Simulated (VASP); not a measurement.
VASP input:

**KPOINTS**
```
Automatic mesh
0
Gamma
8 8 8
0 0 0
```

File POSCAR:
```
Sr
1
    0.0000000000     3.0400000000     3.0400000000
    3.0400000000     0.0000000000     3.0400000000
    3.0400000000     3.0400000000     0.0000000000
Sr
1
Direct
  0.0000000000   0.0000000000   0.0000000000
```

INCAR:
```
SYSTEM = Sr
PREC = Accurate
ENCUT = 400
EDIFF = 1E-6
NELM = 100
ALGO = Normal
LREAL = .FALSE.
LASPH = .TRUE.
ISMEAR = -1
SIGMA = 1.0
GGA = PE
LMAXMIX = 4
LWAVE = .FALSE.
LCHARG = .FALSE.
ISIF = 2
```

POTCAR, in this order: Sr_sv (PBE.64 set). Program: vasp_std.

Q: What happens when VASP runs on this input?

A: There is a fault: SIGMA is far too large. The run ends without an error. Against the sound run, the energy per atom (σ→0) falls by 0.249 eV/atom; the pressure rises by 1.33 GPa.

standard output:
```
 POSCAR found type information on POSCAR Sr
 POSCAR found :  1 types and       1 ions
 Reading from existing POTCAR
 Reading from existing POTCAR
 LDA part: xc-table for (Slater+PW92), standard interpolation
 POSCAR, INCAR and KPOINTS ok, starting setup
 WAVECAR not read
 entering main loop
       N       E                     dE             d eps       ncg     rms          rms(c)
DAV:   1     0.300225880719E+02    0.30023E+02   -0.43088E+03   522   0.772E+02
DAV:   2    -0.216978082284E+01   -0.32192E+02   -0.31681E+02   596   0.149E+02
DAV:   3    -0.349488177312E+01   -0.13251E+01   -0.12917E+01   763   0.246E+01
DAV:   4    -0.353937893314E+01   -0.44497E-01   -0.43397E-01   760   0.386E+00
DAV:   5    -0.354138035113E+01   -0.20014E-02   -0.18769E-02   821   0.322E-01    0.117E+01
DAV:   6    -0.353535592780E+01    0.60244E-02   -0.24818E-02   648   0.166E+00    0.634E+00
DAV:   7    -0.353663137088E+01   -0.12754E-02   -0.23988E-02   603   0.188E+00    0.551E-01
DAV:   8    -0.353627175877E+01    0.35961E-03   -0.18600E-03   601   0.346E-01    0.210E-01
DAV:   9    -0.353632690541E+01   -0.55147E-04   -0.27237E-04   871   0.121E-01    0.202E-02
DAV:  10    -0.353634368995E+01   -0.16785E-04   -0.61002E-05   794   0.214E-02    0.274E-02
DAV:  11    -0.353634906096E+01   -0.53710E-05   -0.40120E-05   568   0.105E-02    0.257E-03
DAV:  12    -0.353635240792E+01   -0.33470E-05   -0.32561E-05   344   0.411E-03    0.346E-04
DAV:  13    -0.353635506240E+01   -0.26545E-05   -0.27082E-05   309   0.158E-03    0.597E-04
DAV:  14    -0.353635737351E+01   -0.23111E-05   -0.23164E-05   297   0.739E-04    0.565E-04
DAV:  15    -0.353635937955E+01   -0.20060E-05   -0.20055E-05   297   0.515E-04    0.406E-04
DAV:  16    -0.353636110038E+01   -0.17208E-05   -0.17310E-05   287   0.407E-04    0.543E-05
DAV:  17    -0.353636258102E+01   -0.14806E-05   -0.14880E-05   283   0.293E-04    0.196E-04
DAV:  18    -0.353636384401E+01   -0.12630E-05   -0.12608E-05   282   0.245E-04    0.288E-04
DAV:  19    -0.353636491543E+01   -0.10714E-05   -0.10690E-05   282   0.192E-04    0.462E-04
DAV:  20    -0.353636581066E+01   -0.89522E-06   -0.89581E-06   279   0.177E-04

 -----------------------------------------------------------------------------
|                                                                             |
|           W    W    AA    RRRRR   N    N  II  N    N   GGGG   !!!           |
|           W    W   A  A   R    R  NN   N  II  NN   N  G    G  !!!           |
|           W    W  A    A  R    R  N N  N  II  N N  N  G       !!!           |
|           W WW W  AAAAAA  RRRRR   N  N N  II  N  N N  G  GGG   !            |
|           WW  WW  A    A  R   R   N   NN  II  N   NN  G    G                |
|           W    W  A    A  R    R  N    N  II  N    N   GGGG   !!!           |
|                                                                             |
|     Your highest band is occupied at some k-points! Unless you are          |
|     performing a calculation for an insulator or semiconductor, without     |
|     unoccupied bands, you have included TOO FEW BANDS!! Please increase     |
|     the parameter NBANDS in file INCAR to ensure that the highest band      |
|     is unoccupied at all k-points. It is always recommended to include      |
|     a few unoccupied bands to accelerate the convergence of                 |
|     molecular-dynamics runs (even for insulators or semiconductors),        |
|     since the presence of unoccupied bands improves wavefunction            |
|     prediction and helps to suppress 'band-crossings'.                      |
|                                                                             |
 -----------------------------------------------------------------------------

   1 F= -.35363658E+01 E0= -.18894733E+01  d E =-.329379E+01
```

OUTCAR:
```
------------------------ aborting loop because EDIFF is reached ----------------------------------------
  FORCE on cell =-STRESS in cart. coord.  units (eV):
  Direction    XX          YY          ZZ          XY          YZ          ZX
  --------------------------------------------------------------------------------------
  Total        0.3366758      0.3366758      0.3366758     -0.0000000     -0.0000000      0.0000000
  in kB        9.6000111      9.6000111      9.6000111     -0.0000000     -0.0000000      0.0000000
  external PRESSURE =       9.6000111 kB  Pullay stress =       0.0000000 kB
  volume of cell :       56.19
      direct lattice vectors                 reciprocal lattice vectors
     0.000000000  3.040000000  3.040000000    -0.164473684  0.164473684  0.164473684
     3.040000000  0.000000000  3.040000000     0.164473684 -0.164473684  0.164473684
     3.040000000  3.040000000  0.000000000     0.164473684  0.164473684 -0.164473684
 POSITION                                       TOTAL-FORCE (eV/Angst)
 -----------------------------------------------------------------------------------
      0.00000      0.00000      0.00000         0.000000     -0.000000      0.000000
 -----------------------------------------------------------------------------------
    total drift:                               -0.000000      0.000000     -0.000000
  FREE ENERGIE OF THE ION-ELECTRON SYSTEM (eV)
  ---------------------------------------------------
  free  energy   TOTEN  =        -3.5363658107 eV

  energy  without entropy=       -0.2425807209  energy(sigma->0) =       -1.88947327
```
(Selected blocks of OUTCAR.)

To mend it, set ISMEAR = 1, set SIGMA = 0.1.

The mended run (PBE GGA, plane waves, VASP's PBE PAW potentials (set 64)) converges, and its OSZICAR ends with
```
   1 F= -.16400127E+01 E0= -.16401890E+01  d E =0.529161E-03
```

The compound is Sr in the fcc structure. The cell was not relaxed at this level. The warning that the highest band is occupied comes from the run with SIGMA = 1.0, whose broad smearing reaches the top band; the mended run, with the same 9 bands, gives no such warning.
